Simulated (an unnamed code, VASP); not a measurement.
# SnO2: VASP beside the unnamed code, part 3 of 3

Aim: how closely do two programs agree when they are given the same cell, functional and k mesh? The cell is taken from a series of runs on this material, whose earlier steps may have relaxed, scaled, displaced or heated it; both programs get it as it stands.

VASP 6.6.1 and the unnamed code.

So far: Set-up; the unnamed code: zone-centre phonons, PBE, pair 1; VASP: zone-centre phonons, PBE, pair 1; Differences.

### Step 5. VASP: zone-centre phonons, PBE, pair 2

Level of this step: PBE; plane waves and PAW (Sn_d, O) (VASP).

Second derivatives magnify differences that forces hide, and they need a tight electronic threshold.

File INCAR:

```
SYSTEM = SnO2
PREC = Accurate
ENCUT = 600
EDIFF = 1E-08
NELM = 120
ISMEAR = 0
SIGMA = 0.01
LREAL = .FALSE.
ALGO = Normal
GGA = PE
NBANDS = 19
LORBIT = 11
LWAVE = .FALSE.
LCHARG = .FALSE.
ISIF = 2
IBRION = 8
LASPH = .TRUE.
GGA_COMPAT = .FALSE.
EFERMI = MIDGAP
NELMDL = -8
KPAR = 2
```

File POSCAR:

```
SnO2
1.0
    3.0704117610      0.0000000000      0.0000000000
   -1.5352058805      2.6859137224      0.0000000000
    0.0000000000      0.0000000000     28.7000000000
Sn O
1 2
Direct
    0.3338322559      0.6676645119      0.3484320557
    0.6664172053      0.3328344107      0.3913502179
    0.6664172053      0.3328344107      0.3055138936
```

File KPOINTS:

```
Automatic mesh
0
Gamma
12 12 1
0 0 0
```

The projector-augmented-wave data sets are Sn_d and O (PBE family, release 64).

On the command line:

```bash
$ mpirun -np 2 vasp_std
```

Numbers of over 12 decimals in the logs are rounded to 6 here.

What it wrote:

```text
[... set-up lines as in an earlier step ...]
 entering main loop
       N       E                     dE             d eps       ncg     rms          rms(c)
DAV:   1     0.257147312068E+03    0.25715E+03   -0.12360E+04  1786   0.126E+03
DAV:   2     0.196127605172E+02   -0.23753E+03   -0.22810E+03  2234   0.287E+02
DAV:   3    -0.184469983239E+02   -0.38060E+02   -0.37555E+02  1931   0.137E+02
DAV:   4    -0.196769867490E+02   -0.12300E+01   -0.12291E+01  2407   0.303E+01
[...]
DAV:  27    -0.167258716936E+02   -0.15478E-07    0.75632E-11  1600   0.756E-05    0.525E-06
DAV:  28    -0.167258717060E+02   -0.12411E-07    0.56095E-11  1532   0.689E-05    0.516E-06
DAV:  29    -0.167258717087E+02   -0.27321E-08    0.12376E-10  1574   0.445E-05
   1 F= -.16725872E+02 E0= -.16725872E+02  d E =0.000000E+00
 Linear response reoptimize wavefunctions to high precision
DAV:   1    -0.167258717115E+02   -0.27167E-08    0.12027E-10  1486   0.339E-05
DAV:   2    -0.167258717115E+02   -0.52751E-10    0.11983E-10  1476   0.150E-05
 Linear response DOF=           6
 Linear response progress:
[...]
RMM:  13    -0.357514292052E+00    0.51364E-07   -0.22072E-09  3485   0.156E-04    0.132E-06
RMM:  14    -0.357514306427E+00   -0.14375E-07   -0.56318E-08  3300   0.134E-04    0.864E-07
RMM:  15    -0.357514300964E+00    0.54629E-08   -0.76503E-08  2703   0.126E-04    0.214E-07
 first order change of Fermi-energy  -0.16284E-01
 force on displaced ion       2 direction 2 :   0.000  -2.606   0.116
 Linear response progress:
  Degree of freedom:   6/  6
       N       E                     dE             d eps       ncg     rms          rms(c)
RMM:   1    -0.412149063332E+00   -0.41215E+00    0.23238E-01  3298   0.413E+00
RMM:   2    -0.400984597888E+00    0.11164E-01   -0.13711E-02  2902   0.868E-01    0.207E-01
RMM:   3    -0.401389591006E+00   -0.40499E-03   -0.23093E-03  3012   0.331E-01    0.841E-02
RMM:   4    -0.401808143104E+00   -0.41855E-03   -0.24679E-04  3041   0.125E-01    0.646E-02
[...]
RMM:  41    -0.402138155587E+00   -0.36502E-10   -0.59410E-07  2249   0.287E-04    0.167E-07
RMM:  42    -0.402138155698E+00   -0.11004E-09   -0.74351E-07  2241   0.287E-04    0.125E-07
RMM:  43    -0.402138155631E+00    0.66661E-10   -0.58165E-07  2243   0.287E-04    0.150E-07
 first order change of Fermi-energy  -0.89628E+00
 force on displaced ion       2 direction 3 :  -0.000   0.099 -17.613
 Linear response finished
```

Hardware: 2 MPI ranks of Intel Xeon Platinum 8259CL at 2.50GHz (Skylake/Cascade Lake), shared host.

From OUTCAR (step 5):

```text
  Total        0.9670930      0.4129700      0.0970181      0.0000000      0.0000000      0.0000000
  in kB        6.5464858      2.7954940      0.6567387      0.0000000      0.0000000      0.0000000
  external PRESSURE =       3.3329062 kB  Pullay stress =       0.0000000 kB

 POSITION                                       TOTAL-FORCE (eV/Angst)
 -----------------------------------------------------------------------------------
     -0.00000      1.79329     10.00000        -0.000000      0.003428      0.000000
      1.53521      0.89396     11.23175         0.000000     -0.001714      0.071692
      1.53521      0.89396      8.76825         0.000000     -0.001714     -0.071692
 -----------------------------------------------------------------------------------
    total drift:                                0.000000     -0.000244     -0.000078

[... 1 part as in an earlier step ...]

[... 1 further part left out ...]
```

### Step 6. The unnamed code: zone-centre phonons, PBE, pair 2

The same cell, functional and mesh now go to the unnamed code, which takes its cutoff from its data sets.

The cell is taken from a series of runs on this material, whose earlier steps may have relaxed, scaled, displaced or heated it; both programs get it as it stands.

File input.yaml:

```yaml
crystal:
  lattice:
    - [3.070411761, 0.0, 0.0]
    - [-1.5352058805, 2.6859137224, 0.0]
    - [0.0, 0.0, 28.7]
  atoms:
    - { symbol: Sn, position: [0.3338322559, 0.6676645119, 0.3484320557] }
    - { symbol: O, position: [0.6664172054, 0.3328344107, 0.3913502179] }
    - { symbol: O, position: [0.6664172054, 0.3328344107, 0.3055138936] }
  periodic: [true, true, false]
kpoints:
  mp_grid: { grid: [12, 12, 1] }
hamiltonian:
  xc: pbe
  pseudopotentials: { kind: paw, paw: { folder: soft_1 } }
scf:
  occupations: { method: fixed }
output:
  eigenvalues: true
phonons:
  method: dfpt
```

On the command line:

```bash
$ dft run input.yaml --threads 4 --pin off --max-ram 16384MiB --backend cpu --events-out ev --progress --plain --runs-dir out
```

What it wrote:

```text
[...]
Crystal: 3 atoms, lattice volume = 236.685 Å³
Basis set: ecut = 420 eV, 4607 PW (Γ), exchange–correlation on 48×48×384 points (8 copies of the dense FFT grid, shifted against one another)
Bands: 17, of which v1, the nominal top of the filled ones, is band 13 counted from 1 (12 counted from 0)
Symmetry: 4 space group operations
[...]
k-point 2: bands = [... 9 lower, -10.1978, -10.1301, -9.2957, -9.0286, -6.5832, -1.5251, -0.1267, 0.3197]
  k-point 42: bands = [... 9 lower, -11.7336, -11.5442, -10.0260, -8.5578, -4.3739, -3.0848, 1.0361, 1.5430]
[...]
ASR residual: 7.573e-5 → 0.000e0 eV/Å²; symmetrization residual: 1.410e-5 eV/Å²
[...]
ASR residual per site (eV/Å²): 7.57e-5 3.62e-5 5.47e-5
  Γ frequencies (cm⁻¹): -46.11 0.00 0.00 0.00 35.94 329.66 332.76 520.53 620.90
[...]
[key lines of the parts left out:]
SCF converged after 10 iterations
Free energy (F): -7157.148715 eV
Fermi energy:    -8.487992 eV
```

Elapsed: 48 s, on 4 threads of Arm Neoverse V1, shared host; peak memory 0.95 GiB.

### Step 7. Comparison

The two programs side by side:

| quantity | unnamed code | VASP | difference |
| --- | --- | --- | --- |
| optical mode 1 (imaginary, printed as negative) (cm⁻¹) | -46.1 | 21.9 | -68.0 |
| optical mode 2 (cm⁻¹) | 35.9 | 62.0 | -26.1 |
| optical mode 3 (cm⁻¹) | 329.7 | 334.5 | -1.45 % |
| optical mode 4 (cm⁻¹) | 332.8 | 337.4 | -1.38 % |
| optical mode 5 (cm⁻¹) | 520.5 | 519.3 | +0.24 % |
| optical mode 6 (cm⁻¹) | 620.9 | 621.5 | -0.10 % |

Modes are paired by rising frequency, not by their patterns, so a pair may set unlike modes beside each other; they are those without the splitting of longitudinal modes. Where the cell holds vacuum, a pressure given here is an average over it and none of the material.

### Step 8. VASP: zone-centre phonons, PBE, pair 3

Second derivatives magnify differences that forces hide, and they need a tight electronic threshold.

INCAR is that of step 5.

File POSCAR:

```
SnO2
1.0
    3.1014260212      0.0000000000      0.0000000000
   -1.5507130106      2.6590545851      0.0000000000
    0.0000000000      0.0000000000     28.7000000000
Sn O
1 2
Direct
    0.3328189903      0.6656379806      0.3484320557
    0.6669238382      0.3338476763      0.3913497880
    0.6669238382      0.3338476763      0.3055143233
```

KPOINTS is that of step 5.

On the command line:

```bash
$ mpirun -np 2 vasp_std
```

What it wrote:

```text
[... set-up lines as in an earlier step ...]
 entering main loop
       N       E                     dE             d eps       ncg     rms          rms(c)
DAV:   1     0.250645445393E+03    0.25065E+03   -0.12411E+04  1858   0.125E+03
DAV:   2     0.185272031108E+02   -0.23212E+03   -0.22279E+03  2239   0.284E+02
DAV:   3    -0.185367327058E+02   -0.37064E+02   -0.36573E+02  1976   0.134E+02
DAV:   4    -0.196782898976E+02   -0.11416E+01   -0.11407E+01  2337   0.285E+01
[...]
DAV:  27    -0.167259055554E+02   -0.15049E-07    0.67888E-11  1587   0.732E-05    0.540E-06
DAV:  28    -0.167259055679E+02   -0.12531E-07    0.64241E-11  1532   0.679E-05    0.518E-06
DAV:  29    -0.167259055706E+02   -0.27317E-08    0.11638E-10  1549   0.431E-05
   1 F= -.16725906E+02 E0= -.16725906E+02  d E =0.000000E+00
 Linear response reoptimize wavefunctions to high precision
DAV:   1    -0.167259055734E+02   -0.27485E-08    0.12029E-10  1499   0.331E-05
DAV:   2    -0.167259055734E+02    0.12733E-10    0.11652E-10  1484   0.148E-05
 Linear response DOF=           6
 Linear response progress:
[...]
RMM:  17    -0.357422792073E+00   -0.34468E-09   -0.41876E-07  2339   0.197E-04    0.252E-07
RMM:  18    -0.357422791895E+00    0.17815E-09   -0.41714E-07  2452   0.196E-04    0.168E-07
RMM:  19    -0.357422791743E+00    0.15232E-09   -0.43619E-07  2349   0.195E-04    0.961E-08
 first order change of Fermi-energy   0.17147E-01
 force on displaced ion       2 direction 2 :   0.000  -2.751  -0.103
 Linear response progress:
  Degree of freedom:   6/  6
       N       E                     dE             d eps       ncg     rms          rms(c)
RMM:   1    -0.412151552987E+00   -0.41215E+00    0.23236E-01  3293   0.413E+00
RMM:   2    -0.400985346867E+00    0.11166E-01   -0.13715E-02  2902   0.868E-01    0.207E-01
RMM:   3    -0.401389862669E+00   -0.40452E-03   -0.23070E-03  3015   0.331E-01    0.841E-02
RMM:   4    -0.401808602251E+00   -0.41874E-03   -0.24661E-04  3040   0.125E-01    0.646E-02
[...]
RMM:  24    -0.402138571433E+00    0.56069E-09   -0.25519E-07  2960   0.236E-04    0.160E-07
RMM:  25    -0.402138570236E+00    0.11975E-08   -0.41292E-07  2551   0.236E-04    0.168E-07
RMM:  26    -0.402138569766E+00    0.46988E-09   -0.32976E-07  2572   0.236E-04    0.776E-08
 first order change of Fermi-energy  -0.89617E+00
 force on displaced ion       2 direction 3 :  -0.000  -0.120 -17.614
 Linear response finished
```

OUTCAR, selected parts (step 8):

```text
  Total        0.4193125      0.9608358      0.0976292      0.0000000      0.0000000      0.0000000
  in kB        2.8384278      6.5041292      0.6608753      0.0000000      0.0000000      0.0000000
  external PRESSURE =       3.3344775 kB  Pullay stress =       0.0000000 kB

 POSITION                                       TOTAL-FORCE (eV/Angst)
 -----------------------------------------------------------------------------------
     -0.00000      1.76997     10.00000         0.000000     -0.003696      0.000000
      1.55071      0.88772     11.23174        -0.000000      0.001848      0.071960
      1.55071      0.88772      8.76826        -0.000000      0.001848     -0.071960
 -----------------------------------------------------------------------------------
    total drift:                                0.000000      0.000090     -0.000070

[... 1 part as in an earlier step ...]

[... 1 further part left out ...]
```

### Step 9. The unnamed code: zone-centre phonons, PBE, pair 3

The same cell, functional and mesh now go to the unnamed code, which takes its cutoff from its data sets.

The cell is taken from a series of runs on this material, whose earlier steps may have relaxed, scaled, displaced or heated it; both programs get it as it stands.

input.yaml, the sections that differ from step 6:

```yaml
crystal:
  lattice:
    - [3.1014260212, 0.0, 0.0]
    - [-1.5507130106, 2.6590545851, 0.0]
    - [0.0, 0.0, 28.7]
  atoms:
    - { symbol: Sn, position: [0.3328189903, 0.6656379806, 0.3484320557] }
    - { symbol: O, position: [0.6669238382, 0.3338476763, 0.3913497881] }
    - { symbol: O, position: [0.6669238382, 0.3338476763, 0.3055143234] }
  periodic: [true, true, false]
# kpoints, hamiltonian, scf, output, phonons: as in step 6
```

On the command line:

```bash
$ dft run input.yaml --threads 4 --pin off --max-ram 16384MiB --backend cpu --events-out ev --progress --plain --runs-dir out
```

What it wrote:

```text
[...]
Crystal: 3 atoms, lattice volume = 236.685 Å³
Basis set: ecut = 420 eV, 4603 PW (Γ), exchange–correlation on 48×48×384 points (8 copies of the dense FFT grid, shifted against one another)
Bands: 17, of which v1, the nominal top of the filled ones, is band 13 counted from 1 (12 counted from 0)
Symmetry: 4 space group operations
[...]
k-point 2: bands = [... 9 lower, -10.2016, -10.1628, -9.3405, -9.0270, -6.5861, -1.5186, -0.0677, 0.3226]
  k-point 42: bands = [... 9 lower, -11.7290, -11.5538, -10.0250, -8.5628, -4.4031, -2.9757, 1.0993, 1.5455]
[...]
ASR residual: 1.298e-4 → 0.000e0 eV/Å²; symmetrization residual: 1.465e-5 eV/Å²
[...]
ASR residual per site (eV/Å²): 1.30e-4 9.56e-6 1.23e-5
  Γ frequencies (cm⁻¹): -46.13 0.00 0.00 0.00 35.91 329.65 332.78 520.54 620.92
[...]
[key lines of the parts left out:]
SCF converged after 10 iterations
Free energy (F): -7157.148755 eV
Fermi energy:    -8.487958 eV
```

Wall time 49 s (4 threads of Arm Neoverse V1, shared host); peak memory 0.95 GiB.

### Step 10. Differences

Compared:

| quantity | unnamed code | VASP | difference |
| --- | --- | --- | --- |
| optical mode 1 (imaginary, printed as negative) (cm⁻¹) | -46.1 | 23.0 | -69.2 |
| optical mode 2 (cm⁻¹) | 35.9 | 61.9 | -26.0 |
| optical mode 3 (cm⁻¹) | 329.6 | 334.5 | -1.45 % |
| optical mode 4 (cm⁻¹) | 332.8 | 337.4 | -1.38 % |
| optical mode 5 (cm⁻¹) | 520.5 | 519.3 | +0.24 % |
| optical mode 6 (cm⁻¹) | 620.9 | 621.6 | -0.10 % |

Modes are paired by rising frequency, not by their patterns, so a pair may set unlike modes beside each other; they are those without the splitting of longitudinal modes. Where the cell holds vacuum, a pressure given here is an average over it and none of the material.

### Step 11. Summary of results

| Item | Value |
| --- | --- |
| r.m.s. difference of the optical zone-centre modes, each program's sorted by frequency (zone-centre phonons, PBE, pair 1) | 12 cm⁻¹ |
| difference in optical mode 2 (zone-centre phonons, PBE, pair 1) | -14.2 % |
| r.m.s. difference of the optical zone-centre modes, each program's sorted by frequency (zone-centre phonons, PBE, pair 2) | 30 cm⁻¹ |
| difference in optical mode 3 (zone-centre phonons, PBE, pair 2) | -1.4 % |
| r.m.s. difference of the optical zone-centre modes, each program's sorted by frequency (zone-centre phonons, PBE, pair 3) | 30 cm⁻¹ |
| difference in optical mode 3 (zone-centre phonons, PBE, pair 3) | -1.5 % |

In words: The r.m.s. difference of the optical zone-centre modes, each program's sorted by frequency is 12 cm⁻¹ (zone-centre phonons, PBE, pair 1). Among the rows given in per cent, the largest difference of the zone-centre phonons, PBE, pair 1 pair is in optical mode 2, -14.2 %. What causes the difference of the zone-centre phonons, PBE, pair 1 pair stays open here. Among the rows given in per cent, the largest difference of the zone-centre phonons, PBE, pair 2 pair is in optical mode 3, -1.4 %. What causes the difference of the zone-centre phonons, PBE, pair 2 pair stays open here. Among the rows given in per cent, the largest difference of the zone-centre phonons, PBE, pair 3 pair is in optical mode 3, -1.5 %. Such differences can come from data sets, numerical settings and the points named under the comparisons, not from the functional's error against experiment.

[Lines on the potential files, build, host, timing and source positions are cut from VASP's logs without a mark.]

[Logs are printed without paths, hosts, clocks, repeated set-up lines and the standing remarks that a program may print on its own settings, such as how far it seeks lower states.]

[Hosts, paths, dates, database ids (printed as entryN), source tags and the programs' standing remarks are cut or masked in the printed files.]

[VASP runs that did not converge can be left out without a line of their own.]
